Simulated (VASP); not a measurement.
# Si2MoN4 in VASP: relaxation of the atoms with PBE+D3(BJ)

Aim: the relaxation of the atoms of Si2MoN4 with PBE+D3(BJ).

Everything below comes from runs of VASP 6.6.1. Logs are shortened: lines on timing, memory, paths and dates and some standing lists are left out, and cuts for length are marked.

**1. Starting point**

The cell holds a slab with vacuum, 7 atoms: a = 2.900 Å, b = 2.900 Å, c = 28.636 Å, α = 90.00°, β = 90.00°, γ = 120.00°.

The cell was built by a generator and needn't be a form met in nature.

**2. Relaxation of the atoms, PBE+D3(BJ)**

File INCAR:

```
SYSTEM = Si2MoN4
PREC = Accurate ; ENCUT = 520
EDIFF = 1E-6 ; ISMEAR = 0
SIGMA = 0.04 ; LREAL = .FALSE.
LASPH = .TRUE. ; NELM = 120
ALGO = Normal ; ISIF = 2
LWAVE = .FALSE. ; LCHARG = .FALSE.
LDIPOL = .TRUE. ; IDIPOL = 3
DIPOL = 0.5 0.5 0.500 ; GGA = PE
IVDW = 12 ; IBRION = 2
NSW = 90 ; EDIFFG = -0.02
KPAR = 2
```

File KPOINTS:

```
Automatic mesh
0
G
  15 15 1
  0 0 0
```

File POSCAR:

```
Si2MoN4
1.0
    2.9002550600      0.0000000000      0.0000000000
   -1.4501274800      2.5116945000      0.0000000000
    0.0000000000      0.0000000000     28.6361185500
N Si Mo
4 2 1
Direct
    0.3333330000      0.6666670000      0.3777767300
    1.0000000000      0.0000000000      0.4563488300
    1.0000000000      0.0000000000      0.5436511700
    0.3333330000      0.6666670000      0.6222232700
    1.0000000000      0.0000000000      0.3952372000
    1.0000000000      0.0000000000      0.6047628000
    0.6666660000      0.3333340000      0.5000000000
```

Potentials or basis: VASP PAW PBE potentials, release 64 (N, Si, Mo_sv).

Run with:

```bash
$ cat potpaw_PBE.64/N/POTCAR potpaw_PBE.64/Si/POTCAR potpaw_PBE.64/Mo_sv/POTCAR > POTCAR
$ mpirun -np 2 vasp_std > vasp.out
```

OUTCAR:

```text
SYSTEM = Si2MoN4
   PREC = Accurate
   ENCUT = 520
   EDIFF = 1E-6
   ISMEAR = 0
   LREAL = .FALSE.
   LASPH = .TRUE.
   NELM = 120
   ISIF = 2
   GGA = PE
   IVDW = 12
   IBRION = 2
   NSW = 90
   EDIFFG = -0.02
 IVDW          = 12

 ion  position               nearest neighbor table
   1  0.333  0.667  0.378-   5 1.75   5 1.75   5 1.75
   2  0.000  0.000  0.456-   5 1.75   7 2.09   7 2.09   7 2.09
   3  0.000  0.000  0.544-   6 1.75   7 2.09   7 2.09   7 2.09
   4  0.333  0.667  0.622-   6 1.75   6 1.75   6 1.75
   5  0.000  0.000  0.395-   1 1.75   1 1.75   1 1.75   2 1.75
   6  0.000  0.000  0.605-   4 1.75   4 1.75   4 1.75   3 1.75
   7  0.667  0.333  0.500-   2 2.09   3 2.09   2 2.09   3 2.09   2 2.09   3 2.09

  LATTYP: Found a hexagonal cell.
 ALAT       =     2.9002550600
 C/A-ratio  =     9.8736552329

  Lattice vectors:

 A1 = (   2.9002550600,   0.0000000000,   0.0000000000)
 A2 = (  -1.4501274800,   2.5116945000,   0.0000000000)
 A3 = (   0.0000000000,   0.0000000000,  28.6361185500)

Analysis of symmetry for initial positions (statically):
=====================================================================
 Subroutine PRICEL returns:
 Original cell was already a primitive cell.

 Routine SETGRP: Setting up the symmetry group for a
 hexagonal supercell.

 Subroutine GETGRP returns: Found 12 space group operations
 (whereof 12 operations were pure point group operations)
 out of a pool of 24 trial point group operations.

The static configuration has the point symmetry D_3h.

Analysis of symmetry for dynamics (positions and initial velocities):
=====================================================================
 Subroutine PRICEL returns:
 Original cell was already a primitive cell.

 Routine SETGRP: Setting up the symmetry group for a
 hexagonal supercell.

 Subroutine GETGRP returns: Found 12 space group operations
 (whereof 12 operations were pure point group operations)
 out of a pool of 24 trial point group operations.

The dynamic configuration has the point symmetry D_3h.

 Subroutine INISYM returns: Found 12 space group operations
 (whereof 12 operations are pure point group operations),
 and found     1 'primitive' translations

----------------------------------------------------------------------------------------

                                     Primitive cell

  volume of cell :     208.6014

  direct lattice vectors                    reciprocal lattice vectors
     2.900255060  0.000000000  0.000000000     0.344797261  0.199068789  0.000000000
    -1.450127480  2.511694500  0.000000000     0.000000000  0.398137592  0.000000000
     0.000000000  0.000000000 28.636118550     0.000000000  0.000000000  0.034920934

  length of vectors
     2.900255060  2.900254984 28.636118550     0.398137581  0.398137592  0.034920934

  position of ions in fractional coordinates (direct lattice)
     0.333333000  0.666667000  0.377776730
     0.000000000  0.000000000  0.456348830
     0.000000000  0.000000000  0.543651170
     0.333333000  0.666667000  0.622223270
     0.000000000  0.000000000  0.395237200
     0.000000000  0.000000000  0.604762800
     0.666666000  0.333334000  0.500000000

  ion indices of the primitive-cell ions
   primitive index   ion index
                 1           1
                 2           2
                 3           3
                 4           4
                 5           5
                 6           6
                 7           7

----------------------------------------------------------------------------------------

 KPOINTS: Automatic mesh

Automatic generation of k-mesh.
 Grid dimensions read from file:
 generate k-points for:   15   15    1

 Generating k-lattice:

  Cartesian coordinates                     Fractional coordinates (reciprocal lattice)
     0.022986484  0.013271253  0.000000000     0.066666667 -0.000000000  0.000000000
     0.000000000  0.026542506  0.000000000     0.000000000  0.066666667  0.000000000
     0.000000000  0.000000000  0.034920934     0.000000000  0.000000000  1.000000000

  Length of vectors
     0.026542505  0.026542506  0.034920934

  Shift w.r.t. Gamma in fractional coordinates (k-lattice)
     0.000000000  0.000000000  0.000000000

 Subroutine IBZKPT returns following result:
 ===========================================

 Found     27 irreducible k-points:

 Following reciprocal coordinates:
            Coordinates               Weight
  0.000000  0.000000  0.000000      1.000000
  0.066667 -0.000000  0.000000      6.000000
  0.133333 -0.000000  0.000000      6.000000
  0.200000 -0.000000  0.000000      6.000000
  0.266667 -0.000000  0.000000      6.000000
  0.333333  0.000000  0.000000      6.000000
[... 16 lines left out ...]
  0.333333  0.200000  0.000000     12.000000
  0.400000  0.200000  0.000000      6.000000
 [... further k-points ...]
   k-points           NKPTS =     27   k-points in BZ     NKDIM =     27   number of bands    NBANDS=     25
   number of dos      NEDOS =    301   number of ions     NIONS =      7
   total plane-waves  NPLWV = 124416
   dimension x,y,z NGX =    24 NGY =   24 NGZ =  216
   dimension x,y,z NGXF=    48 NGYF=   48 NGZF=  432
   ions per type =               4   2   1
   NGX,Y,Z   is equivalent  to a cutoff of  13.76, 13.76, 12.54 a.u.
   NGXF,Y,Z  is equivalent  to a cutoff of  27.51, 27.51, 25.08 a.u.
 SYSTEM =  Si2MoN4
   PREC   = accura    normal or accurate (medium, high low for compatibility)
   ISTART =      0    job   : 0-new  1-cont  2-samecut
   ICHARG =      2    charge: 1-file 2-atom 10-const
   ISPIN  =      1    spin polarized calculation?
   LNONCOLLINEAR =      F non collinear calculations
   LSORBIT =      F    spin-orbit coupling
   LASPH  =      T    aspherical Exc in radial PAW
   ENCUT  =  520.0 eV  38.22 Ry    6.18 a.u.   5.39  5.39 53.24*2*pi/ulx,y,z
   NELM   =    120;   NELMIN=  2; NELMDL= -5     # of ELM steps
   EDIFF  = 0.1E-05   stopping-criterion for ELM
   LREAL  =      F    real-space projection
   EDIFFG = -.2E-01   stopping-criterion for IOM
   NSW    =     90    number of steps for IOM
   IBRION =      2    ionic relax: 0-MD 1-quasi-New 2-CG
   NFREE  =      1    steps in history (QN), initial steepest desc. (CG)
   ISIF   =      2    stress and relaxation
   ISYM   =      2    0-nonsym 1-usesym 2-fastsym
   POTIM  = 0.5000    time-step for ionic-motion
   TEBEG  =    0.0;   TEEND  =   0.0 temperature during run
   PSTRESS=    0.0 pullay stress
   NELECT =      42.0000    total number of electrons
   NUPDOWN=      -1.0000    fix difference up-down
   EMIN   =  10.00;   EMAX   =-10.00  energy-range for DOS
   EFERMI =   0.00;   METHOD = LEGACY
   ISMEAR =     0;   SIGMA  =   0.04  broadening in eV -4-tet -1-fermi 0-gaus
   EFERMI_NEDOS =   21; number of points for ismear=-14 and -15
   IALGO  =     38    algorithm
   IMIX   =      4    mixing-type and parameters
     AMIX     =   0.40;   BMIX     =  1.00
     AMIX_MAG =   1.60;   BMIX_MAG =  1.00
  volume/ion in A,a.u.               =      29.80       201.10
  Fermi-wavevector in a.u.,A,eV,Ry     =   0.959516  1.813222 12.526488  0.920671
  Thomas-Fermi vector in A             =   2.088719
   LORBIT       =      0    0 simple, 1 ext, 2 COOP (PROOUT), +10 PAW based schemes
   GGA     = PE    functional components
   LHFCALC =     F    Hartree Fock is set to
   AEXX    =    0.0000 exact exchange contribution
   IVDW    =    12    specifies the selected vdW correction
   LEPSILON=     F    determine dielectric tensor
   LRPA    =     F    only Hartree local field effects (RPA)
 conjugate gradient relaxation of ions
 non-spin polarized calculation
 Gauss-broadening in eV      SIGMA  =   0.04
  energy-cutoff  :      520.00
  volume of cell :      208.60
 maximum number of plane-waves:      5723
 NGX is ok and might be reduce to    24
   NGX = 11   NGY = 11   NGZ =107

--------------------------------------- Ionic step        1  -------------------------------------------

 number of electron      41.9999999 magnetization

 Free energy of the ion-electron system (eV)
  ---------------------------------------------------
  ext. energy  EPLUGINS =         0.00000000
  ---------------------------------------------------
  free energy    TOTEN  =       -61.72868875 eV

  energy without entropy =      -61.72868875  energy(sigma->0) =      -61.72868875

------------------------ aborting loop because EDIFF is reached ----------------------------------------

 Edisp (eV)   -1.83772

 E8    (eV) :    -0.7237

  FORCE on cell =-STRESS in cart. coord.  units (eV):
  Direction    XX          YY          ZZ          XY          YZ          ZX
  --------------------------------------------------------------------------------------
  -------------------------------------------------------------------------------------
  Total      -0.66756    -0.66756    -1.41521    -0.00000    -0.00000    -0.00000
  in kB      -5.12721    -5.12721   -10.86965    -0.00000    -0.00000    -0.00000
  external pressure =       -7.04 kB  Pullay stress =        0.00 kB
[... 161 lines left out ...]
  energy  without entropy=      -63.5702330068  energy(sigma->0) =      -63.57023301

--------------------------------------- Ionic step        5  -------------------------------------------

 number of electron      41.9999999 magnetization

 dipolmoment           0.000000      0.000000     -0.000000 electrons x Angstroem

------------------------ aborting loop because EDIFF is reached ----------------------------------------

 Edisp (eV)   -1.84039

 E8    (eV) :    -0.7248

  FORCE on cell =-STRESS in cart. coord.  units (eV):
  Direction    XX          YY          ZZ          XY          YZ          ZX
  --------------------------------------------------------------------------------------
  -------------------------------------------------------------------------------------
  Total      -0.81627    -0.81627    -0.72203    -0.00000     0.00000     0.00000
  in kB      -6.26940    -6.26940    -5.54557    -0.00000     0.00000     0.00000
  external pressure =       -6.03 kB  Pullay stress =        0.00 kB
[... 71 lines left out ...]
  energy  without entropy=      -63.5708226889  energy(sigma->0) =      -63.57082269

--------------------------------------- Ionic step        7  -------------------------------------------

 number of electron      42.0000001 magnetization

 dipolmoment           0.000000      0.000000      0.000000 electrons x Angstroem

 Free energy of the ion-electron system (eV)
  ---------------------------------------------------
  ext. energy  EPLUGINS =         0.00000000
  ---------------------------------------------------
  free energy    TOTEN  =       -61.72837960 eV

  energy without entropy =      -61.72837960  energy(sigma->0) =      -61.72837960

 E-fermi :  -0.2074     XC(G=0):  -4.3524

 val. band max:       -0.5277663377   @ k =   0.0000   0.0000   0.0000
 cond. band min:       1.2247394109   @ k =   0.3333   0.3333   0.0000
 fundamental gap:      1.7525057486
 Fermi energy:        -0.2073654723

 k-point     1 :       0.0000    0.0000    0.0000
  band No.  band energies     occupation
      1     -61.9041      2.00000
      2     -36.0242      2.00000
      3     -35.6100      2.00000
      4     -35.6100      2.00000
      5     -19.3206      2.00000
      6     -19.2183      2.00000
[... 661 lines left out ...]
     24       3.5056      0.00000
     25       4.1726      0.00000

 [... further k-points ...]

------------------------ aborting loop because EDIFF is reached ----------------------------------------

 vacuum level on the upper side and lower side of the slab       (xc-potential included)        -0.125        -0.125

 Edisp (eV)   -1.84287

 E8    (eV) :    -0.7258

  FORCE on cell =-STRESS in cart. coord.  units (eV):
  Direction    XX          YY          ZZ          XY          YZ          ZX
  --------------------------------------------------------------------------------------
  -------------------------------------------------------------------------------------
  Total      -0.70682    -0.70682    -0.23553    -0.00000     0.00000     0.00000
  in kB      -5.42878    -5.42878    -1.80904    -0.00000     0.00000     0.00000
  external pressure =       -4.22 kB  Pullay stress =        0.00 kB
[... 22 lines left out ...]
  FREE ENERGIE OF THE ION-ELECTRON SYSTEM (eV)
  ---------------------------------------------------
  free  energy   TOTEN  =       -63.5712447881 eV

  energy  without entropy=      -63.5712447881  energy(sigma->0) =      -63.57124479

 reached required accuracy - stopping structural energy minimisation

 vacuum level on the upper side and lower side of the slab         4.733         4.733
```

It took 4.3 min on 2 MPI ranks of Intel Xeon 6975P-C (Granite Rapids), shared host; peak memory 0.45 GiB.

What came out:

```yaml
Free_energy: -63.5712 eV
Energy_gained_by_relaxing: 0.7 meV/atom
Ionic_steps: 7
Largest_force_after_relaxing: 0.018 eV/Å
Band_gap_on_the_k_mesh: 1.75 eV, indirect (least direct gap 2.08 eV)
Dispersion_energy_per_atom: -0.263 eV
```

Forces in eV/Å, atoms in the order of the input:
```
N    0.000  0.000  0.018
N    0.000  0.000 -0.007
N    0.000  0.000  0.007
N    0.000  0.000 -0.018
Si   0.000  0.000  0.007
Si   0.000  0.000 -0.007
Mo   0.000  0.000  0.000
```

The path:
```
step  energy change (eV)  largest force (eV/Å)  pressure (GPa)
   1              0.0000                0.3648           -0.70
   2              0.0032                0.4705           -0.63
   3             -0.0029                0.1557           -0.68
   4             -0.0038                0.0914           -0.59
   5             -0.0039                0.0836           -0.60
   6             -0.0044                0.0559           -0.53
   7             -0.0048                0.0180           -0.42
```

Final structure:
```
CELL_PARAMETERS angstrom
2.90026 0.00000 0.00000
-1.45013 2.51169 0.00000
0.00000 0.00000 28.63612
ATOMIC_POSITIONS crystal
N 0.33333 0.66667 0.37803
N 0.00000 0.00000 0.45658
N 0.00000 0.00000 0.54342
N 0.33333 0.66667 0.62197
Si 0.00000 0.00000 0.39578
Si 0.00000 0.00000 0.60422
Mo 0.66667 0.33333 0.50000
```
